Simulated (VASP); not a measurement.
A 63-atom supercell of Si (diamond) holds Sb on the Si site with a neighbouring Si vacancy in charge state +1. It is relaxed twice with PBE, with the total moment held at 0 (without spin polarization) and at 2 μB, and each energy is then computed at that fixed geometry. These are HSE06 screened hybrid, VASP's PBE PAW potentials (set 64) (plane waves; VASP 6.6.1) values and carry that method's errors. Run with PREC = Normal, LREAL = Auto, ISYM = 0, NELECT = 252.0, EDIFF = 1E-5, 400 eV cut-off, 1×1×1 Γ-centred mesh, Gaussian smearing of 0.050 eV, potentials Si Sb.

The cell is charged, with a uniform compensating background. The supercell is sampled at Γ alone, which is coarse: total energies, pressure and levels can be off, energies of defects by several tenths of an eV.

Task: Which spin state lies lower, and by how much?

Result: The state with 0 μB lies lower, by 0.13 eV.

The cell is a supercell with a defect, built from Si (diamond). The cell's shape and the atoms' positions come from PBE relaxations, and HSE06 forces of up to about 0.6 eV/Å remain.
